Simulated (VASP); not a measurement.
VASP runs on TlSnCl3 (space group Pm-3m) share one base input (PBE GGA, plane waves, VASP's PBE PAW potentials (set 64)) and change the settings named in each case.

### POSCAR
```
TlSnCl3
1
    5.2055710000     0.0000000000     0.0000000000
    0.0000000000     5.2055710000     0.0000000000
    0.0000000000     0.0000000000     5.2055710000
Tl Sn Cl
1 1 3
Direct
  0.0000000000   0.0000000000   0.0000000000
  0.5000000000   0.5000000000   0.5000000000
  0.0000000000   0.5000000000   0.5000000000
  0.5000000000   0.5000000000   0.0000000000
  0.5000000000   0.0000000000   0.5000000000
```

**INCAR**
```
SYSTEM = TlSnCl3
PREC = Accurate
ENCUT = 300
EDIFF = 1E-6
NELM = 100
ALGO = Normal
LREAL = .FALSE.
LASPH = .TRUE.
ISMEAR = 0
SIGMA = 0.1
GGA = PE
LMAXMIX = 4
LWAVE = .FALSE.
LCHARG = .FALSE.
ISIF = 2
```

KPOINTS:
```
Automatic mesh
0
Gamma
5 5 5
0 0 0
```

POTCAR, in this order: Tl_d Sn_d Cl (PBE.64 set). Program: vasp_std.

```
change                                                                                                                                                  E(σ→0) (eV/atom)  pressure (GPa)  −TS (eV)
------------------------------------------------------------------------------------------------------------------------------------------------------  ----------------  --------------  --------
base run                                                                                                                                                         -3.1692            6.90    0.0000
GGA removed, POTCAR Tl_d Sn_d Cl (LDA.64 set)                                                                                                                    -3.6624            2.79    0.0000
GGA_COMPAT = .FALSE., LNONCOLLINEAR = .TRUE., LSORBIT = .TRUE., MAGMOM = 0.0 0.0 0.0 0.0 0.0 0.0 0.0 0.0 0.0 0.0 0.0 0.0 0.0 0.0 0.0, program vasp_ncl           -3.2104             [?]    0.0000
KPOINTS 4×4×4 Γ-centred mesh                                                                                                                                     -3.1498            7.18   -0.0024
```

Q: Fill in the missing entries.

A: 
- GGA_COMPAT = .FALSE., LNONCOLLINEAR = .TRUE., LSORBIT = .TRUE., MAGMOM = 0.0 0.0 0.0 0.0 0.0 0.0 0.0 0.0 0.0 0.0 0.0 0.0 0.0 0.0 0.0, program vasp_ncl, pressure (GPa): 6.81

Energies of different potentials or functionals have different zeros.  Unless said otherwise, spin-orbit coupling is left out, though it shifts the bands of the heavy elements here. At 300 eV the pressure can carry a Pulay error. It also moves more between the 4×4×4 and 5×5×5 meshes than with spin-orbit coupling, so the small spin-orbit shift holds for the 5×5×5 mesh only and isn't shown to be converged.

Left out are runs that ran out of time, are held back, or changed the cell or the kind of run, fixed moments of cells without a moment, rows past the twelfth, gaps on odd meshes, pressures of charged cells and columns that move by less than the noise.

The structure was generated: TlSnCl3 was put into an ordered model structure, which need not be its known phase. The cell was not relaxed at this level.
